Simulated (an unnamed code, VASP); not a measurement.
**Two plane-wave programs on WSeS**

POSCAR

```
WSeS
1.0
    3.1489957537      0.0000000000      0.0000000000
   -1.5744978769      2.7271103191      0.0000000000
    0.0000000000      0.0000000000     24.5200000000
S W Se
1 1 1
Direct
    0.0000000000      0.0000000000      0.5529830092
    0.3333333333      0.6666666667      0.6160451798
    0.0000000000      0.0000000000      0.6864299484
```

Contents of INCAR.step1:

```
SYSTEM = WSeS
PREC = Accurate ; ENCUT = 520
EDIFF = 1E-5 ; ISMEAR = 0
SIGMA = 0.04 ; LREAL = .FALSE.
LASPH = .TRUE. ; NELM = 100
ALGO = Normal ; ISIF = 2
LWAVE = .TRUE. ; LCHARG = .FALSE.
LDIPOL = .TRUE. ; IDIPOL = 3
DIPOL = 0.5 0.5 0.618 ; NBANDS = 20
GGA = PE
```

Contents of INCAR.step2:

```
SYSTEM = WSeS
PREC = Accurate ; ENCUT = 520
EDIFF = 1E-7 ; ISMEAR = 0
SIGMA = 0.04 ; LREAL = .FALSE.
LASPH = .TRUE. ; NELM = 100
ALGO = Normal ; ISIF = 2
LWAVE = .FALSE. ; LCHARG = .FALSE.
LDIPOL = .TRUE. ; IDIPOL = 3
DIPOL = 0.5 0.5 0.618 ; GGA = PE
LHFCALC = .TRUE. ; HFSCREEN = 0.2079
PRECFOCK = Normal ; NBANDS = 20
ISTART = 1
```

KPOINTS

```
regular mesh
0
G
  6 6 1
  0 0 0
```

Input for the unnamed code:

```yaml
crystal:
  lattice:
    - [3.1489957537, 0.0, 0.0]
    - [-1.5744978769, 2.7271103191, 0.0]
    - [0.0, 0.0, 24.52]
  atoms:
    - { symbol: S, position: [0.0, 0.0, 0.5529830092] }
    - { symbol: W, position: [0.3333333333, 0.6666666667, 0.6160451798] }
    - { symbol: Se, position: [0.0, 0.0, 0.6864299484] }
basis:
  ecutwfc: 420
kpoints:
  mp_grid: { grid: [6, 6, 1] }
hamiltonian:
  xc: hse06
scf:
  occupations: { method: gaussian, width: 0.04 }
  n_extra_bands: 7
  max_iter: 160
output:
  eigenvalues: true
efield:
  axis: 3
  dipole_correction: true
```

Alike in both runs: task single point; functional HSE06; k mesh 6 × 6 × 1; occupations gaussian, width 0.04 eV; no spin polarisation.

```csv
,VASP,unnamed code
version,VASP 6.6.1,unnamed code
potentials or method,"VASP PAW PBE potentials, release 64 (S, W_sv, Se)","scalar-relativistic, plane waves, PAW"
plane-wave cutoff (eV),520,420
valence electrons in the cell,26,36
```

|  | VASP | unnamed code | unnamed code less VASP |
| --- | --- | --- | --- |
| gap on the k mesh at the Fermi level (eV) | 2.31 | 2.32 | +0.006 |
| least direct gap on the mesh (eV) | 2.63 | 2.64 | +0.006 |

With one functional, cell and mesh, what is left measures potentials, basis and numerics. The two sets of potentials don't hold the same shells in valence.

Caveats: spin-orbit coupling is left out, which moves the levels of the heavy elements.

Time and hardware:

- unnamed code: 36 s of wall time on 2 threads of an Arm Neoverse V2, started by `dft run input.yaml --threads 2 --pin off --max-ram 5120MiB --backend cpu --events-out ev --progress --plain --runs-dir out`.

Each time is that of a single run on a host shared with other jobs, which can slow it. A run may also have computed things that aren't shown. The unnamed code was a development build. These times show the scale of the cost.
